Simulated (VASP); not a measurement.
Computed with PBE GGA, VASP's PBE PAW potentials (set 64) (plane waves; VASP).

The input files of a VASP run:

File KPOINTS:
```
Automatic mesh
0
Gamma
8 8 8
0 0 0
```

**POSCAR**
```
LiCl
2.6410970
  0.0000000000   0.9488500422   1.0000000000
  0.9805664086   0.0000000000   1.0000000000
  0.9805664086   0.9488500422   0.0000000000
Li Cl
1 1
direct
  0.0000000000   0.0000000000   0.0000000000
  0.4893200000   0.5106800000   0.5106800000
```

### INCAR
```
! general
SYSTEM = LiCl
PREC   = Accurate
ENCUT  = 520   ! plane-wave cut-off (eV)
LREAL  = .False.
LASPH  = .True.   ! aspherical one-centre terms

! electronic loop
EDIFF  = 1E-6
NELM   = 100
ALGO   = Normal

! smearing
ISMEAR = 0   ! Gaussian
SIGMA  = 0.05

! functional
GGA    = PE

! ions
ISIF   = 2   ! forces and stress, cell fixed

! output
LWAVE  = .False.
LCHARG = .False.
```

POTCAR, in this order: Li_sv Cl (PBE.64 set). Program: vasp_std.

Problem. Predict the energy per atom (σ→0), band gap (on the k-mesh).

Solution. 
```
Property                           Value
------------------------  --------------
energy per atom (σ→0)     -3.690 eV/atom
band gap (on the k-mesh)         6.19 eV
```

OSZICAR:
```
...
DAV:   6    -0.737463203240E+01    0.73964E-01   -0.18298E-01  1928   0.248E+00    0.171E+00
DAV:   7    -0.737630083894E+01   -0.16688E-02   -0.59733E-02  2485   0.158E+00    0.926E-01
DAV:   8    -0.738080443124E+01   -0.45036E-02   -0.91505E-03  1884   0.809E-01    0.140E-01
DAV:   9    -0.738079853120E+01    0.59000E-05   -0.34765E-04  2304   0.166E-01    0.442E-02
DAV:  10    -0.738087271825E+01   -0.74187E-04   -0.12221E-04  1867   0.101E-01    0.232E-02
DAV:  11    -0.738087799279E+01   -0.52745E-05   -0.62423E-06  2555   0.239E-02    0.557E-03
DAV:  12    -0.738087876275E+01   -0.76996E-06   -0.33094E-07  1602   0.563E-03
   1 F= -.73808788E+01 E0= -.73808788E+01  d E =-.884751E-19
```

The compound is LiCl in the rock salt structure. The cell was not relaxed at this level, atoms are displaced from their ideal sites.
